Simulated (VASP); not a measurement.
Calculation: PBE GGA, VASP's PBE PAW potentials (set 64) (plane waves; VASP).

VASP input:

INCAR:
```
# general
SYSTEM  = TiC(100) slab
PREC    = Normal
ENCUT   = 450
LREAL   = .FALSE.
LASPH   = .TRUE.

# electronic loop
EDIFF   = 1E-5
NELM    = 100
NELMIN  = 4
ALGO    = Normal
LMAXMIX = 4

# smearing
ISMEAR  = 1
SIGMA   = 0.1

# functional
GGA     = PE

# ions
IBRION  = 2
NSW     = 50
ISIF    = 2
EDIFFG  = -0.03

# output
LWAVE   = .TRUE.
LCHARG  = .FALSE.

# other
LDIPOL  = .TRUE.
IDIPOL  = 3
DIPOL   = 0.5 0.5 0.5
```

File KPOINTS:
```
Automatic mesh
0
Gamma
9 9 1
0 0 0
```

### POSCAR
```
TiC(100) slab
1
    3.0647598388    -0.0000000000    -0.0000000000
   -0.0000000000     3.0647598388     0.0000000000
    0.0000000000     0.0000000000    32.3515395623
Ti C
8 8
Direct
  0.0000000000   0.5000000000   0.2655480000
  0.5000000000   0.0000000000   0.3325340000
  0.0000000000   0.5000000000   0.3995200000
  0.5000000000   0.0000000000   0.4665070000
  0.0000000000   0.5000000000   0.5334930000
  0.5000000000   0.0000000000   0.6004800000
  0.0000000000   0.5000000000   0.6674660000
  0.5000000000   0.0000000000   0.7344520000
  0.0000000000   0.5000000000   0.3325340000
  0.5000000000   0.0000000000   0.2655480000
  0.0000000000   0.5000000000   0.4665070000
  0.5000000000   0.0000000000   0.3995200000
  0.0000000000   0.5000000000   0.6004800000
  0.5000000000   0.0000000000   0.5334930000
  0.0000000000   0.5000000000   0.7344520000
  0.5000000000   0.0000000000   0.6674660000
```

POTCAR, in this order: Ti_sv C (PBE.64 set). Program: vasp_std.

Output

**OUTCAR**
```
 ion  position               nearest neighbor table
   1  0.000  0.500  0.266-   9 2.17  10 2.17  10 2.17  10 2.17  10 2.17
   2  0.500  0.000  0.333-  10 2.17  12 2.17   9 2.17   9 2.17   9 2.17   9 2.17
   3  0.000  0.500  0.400-   9 2.17  12 2.17  12 2.17  12 2.17  12 2.17  11 2.17
   4  0.500  0.000  0.467-  14 2.17  11 2.17  11 2.17  11 2.17  11 2.17  12 2.17
   5  0.000  0.500  0.533-  11 2.17  14 2.17  14 2.17  14 2.17  14 2.17  13 2.17
   6  0.500  0.000  0.600-  16 2.17  13 2.17  13 2.17  13 2.17  13 2.17  14 2.17
   7  0.000  0.500  0.667-  13 2.17  15 2.17  16 2.17  16 2.17  16 2.17  16 2.17
   8  0.500  0.000  0.734-  16 2.17  15 2.17  15 2.17  15 2.17  15 2.17
   9  0.000  0.500  0.333-   1 2.17   3 2.17   2 2.17   2 2.17   2 2.17   2 2.17
  10  0.500  0.000  0.266-   2 2.17   1 2.17   1 2.17   1 2.17   1 2.17
  11  0.000  0.500  0.467-   5 2.17   4 2.17   4 2.17   4 2.17   4 2.17   3 2.17
  12  0.500  0.000  0.400-   2 2.17   3 2.17   3 2.17   3 2.17   3 2.17   4 2.17
  13  0.000  0.500  0.600-   7 2.17   6 2.17   6 2.17   6 2.17   6 2.17   5 2.17
  14  0.500  0.000  0.533-   4 2.17   5 2.17   5 2.17   5 2.17   5 2.17   6 2.17
  15  0.000  0.500  0.734-   7 2.17   8 2.17   8 2.17   8 2.17   8 2.17
  16  0.500  0.000  0.667-   6 2.17   8 2.17   7 2.17   7 2.17   7 2.17   7 2.17
  LATTYP: Found a simple tetragonal cell.
 ALAT       =     3.0647598388
 C/A-ratio  =    10.5559786946
 Subroutine PRICEL returns:
 Original cell was already a primitive cell.
 Subroutine GETGRP returns: Found 16 space group operations
The static configuration has the point symmetry D_2d.
 The point group associated with its full space group is D_4h.
The dynamic configuration has the point symmetry D_2d.
 Subroutine INISYM returns: Found 16 space group operations
 Subroutine IBZKPT returns following result:
 Found     15 irreducible k-points:

 Following reciprocal coordinates:
            Coordinates               Weight
  0.000000  0.000000  0.000000      1.000000
  0.111111  0.000000  0.000000      4.000000
  0.222222  0.000000  0.000000      4.000000
  0.333333  0.000000  0.000000      4.000000
  0.444444  0.000000  0.000000      4.000000
  0.111111  0.111111  0.000000      4.000000
  0.222222  0.111111  0.000000      8.000000
  0.333333  0.111111  0.000000      8.000000
  0.444444  0.111111  0.000000      8.000000
  0.222222  0.222222  0.000000      4.000000
  0.333333  0.222222  0.000000      8.000000
  0.444444  0.222222  0.000000      8.000000
  0.333333  0.333333  0.000000      4.000000
  0.444444  0.333333  0.000000      8.000000
  0.444444  0.444444  0.000000      4.000000
   k-points           NKPTS =     15   k-points in BZ     NKDIM =     15   number of bands    NBANDS=     76
   number of dos      NEDOS =    301   number of ions     NIONS =     16
   total plane-waves  NPLWV =  43008
   dimension x,y,z NGX =    16 NGY =   16 NGZ =  168
   dimension x,y,z NGXF=    32 NGYF=   32 NGZF=  336
   ions per type =               8   8
   PREC   = normal    normal or accurate (medium, high low for compatibility)
   ISTART =      0    job   : 0-new  1-cont  2-samecut
   ICHARG =      2    charge: 1-file 2-atom 10-const
   ISPIN  =      1    spin polarized calculation?
   LNONCOLLINEAR =      F non collinear calculations
   LSORBIT =      F    spin-orbit coupling
   INIWAV =      1    electr: 0-lowe 1-rand  2-diag
   ENCUT  =  450.0 eV  33.07 Ry    5.75 a.u.   5.30  5.30 55.96*2*pi/ulx,y,z
   NELM   =    100;   NELMIN=  4; NELMDL= -5     # of ELM steps
   EDIFF  = 0.1E-04   stopping-criterion for ELM
   LREAL  =      F    real-space projection
   NLSPLINE    = F    spline interpolate recip. space projectors
   LMAXMIX     =    4 max onsite mixed and CHGCAR
   VOSKOWN=      0    Vosko Wilk Nusair interpolation
   EDIFFG = -.3E-01   stopping-criterion for IOM
   NSW    =     50    number of steps for IOM
   NBLOCK =      1;   KBLOCK =     50    inner block; outer block
   IBRION =      2    ionic relax: 0-MD 1-quasi-New 2-CG
   NFREE  =      1    steps in history (QN), initial steepest desc. (CG)
   ISIF   =      2    stress and relaxation
   ISYM   =      2    0-nonsym 1-usesym 2-fastsym
   TEIN   =    0.0    initial temperature
...
```

### OSZICAR
```
       N       E                     dE             d eps       ncg     rms          rms(c)
DAV:   1     0.177542979847E+04    0.17754E+04   -0.61546E+04  2448   0.170E+03
DAV:   2     0.129117656440E+03   -0.16463E+04   -0.16042E+04  2340   0.558E+02
DAV:   3    -0.153017054370E+03   -0.28213E+03   -0.27431E+03  3288   0.203E+02
DAV:   4    -0.191899424469E+03   -0.38882E+02   -0.38703E+02  3392   0.669E+01
DAV:   5    -0.194822938031E+03   -0.29235E+01   -0.29207E+01  3504   0.188E+01    0.523E+01
DAV:   6    -0.152565127190E+03    0.42258E+02   -0.44664E+02  3140   0.906E+01    0.197E+01
DAV:   7    -0.148250070863E+03    0.43151E+01   -0.84139E+01  3104   0.380E+01    0.117E+01
DAV:   8    -0.149084829023E+03   -0.83476E+00   -0.11335E+01  3408   0.223E+01    0.804E+00
DAV:   9    -0.148647379055E+03    0.43745E+00   -0.14265E+01  3424   0.227E+01    0.487E+00
DAV:  10    -0.147732150923E+03    0.91523E+00   -0.81521E+00  3404   0.130E+01    0.196E+00
DAV:  11    -0.147654339136E+03    0.77812E-01   -0.17217E+00  3320   0.667E+00    0.174E+00
DAV:  12    -0.147630794777E+03    0.23544E-01   -0.42513E-01  3128   0.293E+00    0.996E-01
DAV:  13    -0.147624437841E+03    0.63569E-02   -0.19423E-01  3312   0.258E+00    0.653E-01
DAV:  14    -0.147617970685E+03    0.64672E-02   -0.67436E-02  3296   0.178E+00    0.186E-01
DAV:  15    -0.147617333806E+03    0.63688E-03   -0.85232E-03  3304   0.784E-01    0.103E-01
DAV:  16    -0.147617632873E+03   -0.29907E-03   -0.19590E-03  3176   0.254E-01    0.704E-02
DAV:  17    -0.147618493497E+03   -0.86062E-03   -0.14803E-03  2992   0.135E-01    0.554E-02
DAV:  18    -0.147619011827E+03   -0.51833E-03   -0.39673E-04  2904   0.879E-02    0.305E-02
DAV:  19    -0.147619636791E+03   -0.62496E-03   -0.52479E-04  2624   0.120E-01    0.327E-02
DAV:  20    -0.147619913544E+03   -0.27675E-03   -0.10236E-04  2608   0.810E-02    0.195E-02
DAV:  21    -0.147620061548E+03   -0.14800E-03   -0.39909E-05  2112   0.417E-02    0.753E-03
DAV:  22    -0.147620118078E+03   -0.56529E-04   -0.10317E-05  1776   0.206E-02    0.427E-03
DAV:  23    -0.147620183342E+03   -0.65264E-04   -0.72668E-06  1712   0.130E-02    0.424E-03
DAV:  24    -0.147620214403E+03   -0.31061E-04   -0.77448E-06  1736   0.163E-02    0.203E-03
DAV:  25    -0.147620232342E+03   -0.17939E-04   -0.27729E-06  1664   0.790E-03    0.146E-03
DAV:  26    -0.147620265567E+03   -0.33226E-04   -0.18999E-06  1632   0.419E-03    0.136E-03
DAV:  27    -0.147620283989E+03   -0.18422E-04   -0.13032E-06  1592   0.441E-03    0.632E-04
DAV:  28    -0.147620295373E+03   -0.11384E-04   -0.98449E-07  1568   0.284E-03    0.818E-04
DAV:  29    -0.147620300419E+03   -0.50461E-05   -0.72420E-07  1544   0.278E-03
   1 F= -.14762030E+03 E0= -.14762057E+03  d E =-.147620E+03
       N       E                     dE             d eps       ncg     rms          rms(c)
DAV:   1    -0.147051043036E+03    0.56925E+00   -0.51523E+01  2688   0.623E+01    0.211E+00
DAV:   2    -0.147785178097E+03   -0.73414E+00   -0.82662E+00  2764   0.141E+01    0.148E+00
DAV:   3    -0.147811146450E+03   -0.25968E-01   -0.71950E-01  3284   0.732E+00    0.984E-01
DAV:   4    -0.147792657353E+03    0.18489E-01   -0.18202E-01  3248   0.538E+00    0.586E-01
DAV:   5    -0.147787362550E+03    0.52948E-02   -0.54387E-02  3376   0.235E+00    0.252E-01
DAV:   6    -0.147788374778E+03   -0.10122E-02   -0.20823E-02  3152   0.124E+00    0.132E-01
DAV:   7    -0.147788581206E+03   -0.20643E-03   -0.46720E-03  3260   0.528E-01    0.658E-02
DAV:   8    -0.147788608154E+03   -0.26948E-04   -0.66833E-04  3120   0.225E-01    0.315E-02
DAV:   9    -0.147788677979E+03   -0.69824E-04   -0.32650E-04  2956   0.132E-01    0.237E-02
DAV:  10    -0.147788705923E+03   -0.27945E-04   -0.71855E-05  2672   0.600E-02    0.126E-02
DAV:  11    -0.147788748290E+03   -0.42367E-04   -0.35277E-05  2124   0.348E-02    0.598E-03
DAV:  12    -0.147788795371E+03   -0.47081E-04   -0.97649E-06  1656   0.208E-02    0.309E-03
DAV:  13    -0.147788833555E+03   -0.38184E-04   -0.63753E-06  1704   0.122E-02    0.222E-03
DAV:  14    -0.147788877826E+03   -0.44271E-04   -0.78999E-06  1700   0.963E-03    0.209E-03
DAV:  15    -0.147788892508E+03   -0.14682E-04   -0.17723E-06  1540   0.613E-03    0.169E-03
DAV:  16    -0.147788913263E+03   -0.20756E-04   -0.57179E-06  1644   0.598E-03    0.670E-04
DAV:  17    -0.147788915616E+03   -0.23523E-05   -0.66188E-07  1444   0.318E-03
   2 F= -.14778892E+03 E0= -.14778858E+03  d E =-.168615E+00
       N       E                     dE             d eps       ncg     rms          rms(c)
DAV:   1    -0.147787979186E+03    0.93408E-03   -0.84558E-02  2648   0.257E+00    0.886E-02
DAV:   2    -0.147789259131E+03   -0.12799E-02   -0.14450E-02  2852   0.610E-01    0.802E-02
DAV:   3    -0.147789259458E+03   -0.32648E-06   -0.17670E-03  3264   0.453E-01    0.433E-02
DAV:   4    -0.147789242185E+03    0.17273E-04   -0.27044E-04  3008   0.216E-01    0.292E-02
DAV:   5    -0.147789231677E+03    0.10508E-04   -0.12024E-04  2848   0.138E-01    0.109E-02
DAV:   6    -0.147789232390E+03   -0.71318E-06   -0.35810E-05  2248   0.568E-02
   3 F= -.14778923E+03 E0= -.14778893E+03  d E =-.168932E+00
       N       E                     dE             d eps       ncg     rms          rms(c)
DAV:   1    -0.147790382099E+03   -0.11504E-02   -0.56470E-01  2352   0.439E+00    0.152E-01
DAV:   2    -0.147792504915E+03   -0.21228E-02   -0.28474E-02  3048   0.973E-01    0.152E-01
DAV:   3    -0.147792426095E+03    0.78820E-04   -0.32708E-03  3168   0.539E-01    0.933E-02
DAV:   4    -0.147792444413E+03   -0.18318E-04   -0.12811E-03  3376   0.439E-01    0.655E-02
DAV:   5    -0.147792324884E+03    0.11953E-03   -0.69164E-04  3112   0.351E-01    0.240E-02
DAV:   6    -0.147792322877E+03    0.20071E-05   -0.20183E-04  2664   0.146E-01    0.118E-02
DAV:   7    -0.147792322437E+03    0.44042E-06   -0.55744E-05  2688   0.566E-02
   4 F= -.14779232E+03 E0= -.14779198E+03  d E =-.309005E-02
       N       E                     dE             d eps       ncg     rms          rms(c)
DAV:   1    -0.147792301138E+03    0.21739E-04   -0.70437E-02  2364   0.155E+00    0.548E-02
DAV:   2    -0.147792578339E+03   -0.27720E-03   -0.36495E-03  3064   0.357E-01    0.557E-02
DAV:   3    -0.147792564609E+03    0.13729E-04   -0.48970E-04  3160   0.217E-01    0.346E-02
DAV:   4    -0.147792562468E+03    0.21415E-05   -0.14990E-04  2936   0.152E-01    0.225E-02
DAV:   5    -0.147792551649E+03    0.10819E-04   -0.78922E-05  2320   0.115E-01    0.818E-03
DAV:   6    -0.147792551069E+03    0.57991E-06   -0.22371E-05  1776   0.518E-02
   5 F= -.14779255E+03 E0= -.14779221E+03  d E =-.331868E-02
       N       E                     dE             d eps       ncg     rms          rms(c)
DAV:   1    -0.147790952439E+03    0.15992E-02   -0.84589E-02  2700   0.329E+00    0.912E-02
DAV:   2    -0.147792741991E+03   -0.17896E-02   -0.20397E-02  2420   0.671E-01    0.510E-02
DAV:   3    -0.147792790154E+03   -0.48163E-04   -0.10008E-03  3264   0.176E-01    0.284E-02
DAV:   4    -0.147792794055E+03   -0.39007E-05   -0.78227E-05  2808   0.973E-02
   6 F= -.14779279E+03 E0= -.14779244E+03  d E =-.242986E-03
```

**OUTCAR**
```
------------------------ aborting loop because EDIFF is reached ----------------------------------------
  FORCE on cell =-STRESS in cart. coord.  units (eV):
  Direction    XX          YY          ZZ          XY          YZ          ZX
  --------------------------------------------------------------------------------------
  Total       -4.7402373     -4.7402373     -1.2117136      0.0000000      0.0000000      0.0000000
  in kB      -24.9932548    -24.9932548     -6.3888501      0.0000000      0.0000000      0.0000000
  external PRESSURE =     -18.7917865 kB  Pullay stress =       0.0000000 kB
  volume of cell :      303.87
      direct lattice vectors                 reciprocal lattice vectors
     3.064759839  0.000000000  0.000000000     0.326289841  0.000000000  0.000000000
     0.000000000  3.064759839  0.000000000     0.000000000  0.326289841  0.000000000
     0.000000000  0.000000000 32.351539562     0.000000000  0.000000000  0.030910430
 POSITION                                       TOTAL-FORCE (eV/Angst)
 -----------------------------------------------------------------------------------
      3.06476      1.53238      8.66045         0.000000     -0.000000      0.008252
      1.53238      0.00000     10.77521         0.000000      0.000000      0.006086
      3.06476      1.53238     12.92951         0.000000      0.000000      0.005673
      1.53238      3.06476     15.09360         0.000000      0.000000     -0.003772
      3.06476      1.53238     17.25794         0.000000     -0.000000      0.003772
      1.53238      3.06476     19.42203        -0.000000      0.000000     -0.005673
      3.06476      1.53238     21.57633         0.000000      0.000000     -0.006086
      1.53238      3.06476     23.69109         0.000000      0.000000     -0.008252
      0.00000      1.53238     10.73841         0.000000      0.000000      0.016689
      1.53238      0.00000      8.54152         0.000000      0.000000      0.012011
      0.00000      1.53238     15.09069         0.000000      0.000000     -0.003304
      1.53238      3.06476     12.90832         0.000000     -0.000000      0.013076
      0.00000      1.53238     19.44322         0.000000      0.000000     -0.013076
      1.53238      3.06476     17.26085         0.000000     -0.000000      0.003304
      3.06476      1.53238     23.81002         0.000000     -0.000000     -0.012011
      1.53238      3.06476     21.61313         0.000000      0.000000     -0.016689
 -----------------------------------------------------------------------------------
    total drift:                                0.000000      0.000000      0.000000
  FREE ENERGIE OF THE ION-ELECTRON SYSTEM (eV)
  ---------------------------------------------------
  free  energy   TOTEN  =      -147.7927940546 eV

  energy  without entropy=     -147.7917461049  energy(sigma->0) =     -147.79244474

 reached required accuracy - stopping structural energy minimisation
```
(Selected blocks of OUTCAR.)

CONTCAR:
```
TiC(100) slab
   1.00000000000000
     3.0647598388000001    0.0000000000000000    0.0000000000000000
     0.0000000000000000    3.0647598388000001    0.0000000000000000
     0.0000000000000000    0.0000000000000000   32.3515395622999975
  Ti              C
     8     8
Direct
     1.0000000000000000    0.5000000000000000    0.2676981912225221
     0.5000000000000000    0.0000000000000000    0.3330662783175128
     1.0000000000000000    0.5000000000000000    0.3996568263120012
     0.5000000000000000    1.0000000000000000    0.4665496112974961
     1.0000000000000000    0.5000000000000000    0.5334503887025037
     0.5000000000000000    1.0000000000000000    0.6003431736879988
     1.0000000000000000    0.5000000000000000    0.6669337216824871
     0.5000000000000000    1.0000000000000000    0.7323018087774779
     0.0000000000000000    0.5000000000000000    0.3319289698048637
     0.5000000000000000    0.0000000000000000    0.2640220536709083
     0.0000000000000000    0.5000000000000000    0.4664597164123707
     0.5000000000000000    1.0000000000000000    0.3990017093502295
     0.0000000000000000    0.5000000000000000    0.6009982906497706
     0.5000000000000000    1.0000000000000000    0.5335402835876294
     1.0000000000000000    0.5000000000000000    0.7359779463290916
     0.5000000000000000    1.0000000000000000    0.6680710301951363
```

At this cut-off the stress carries a Pulay error, which pulls relaxed volumes low.

The cell is a thin slab with vacuum, built from TiC (rock salt): (100) face.
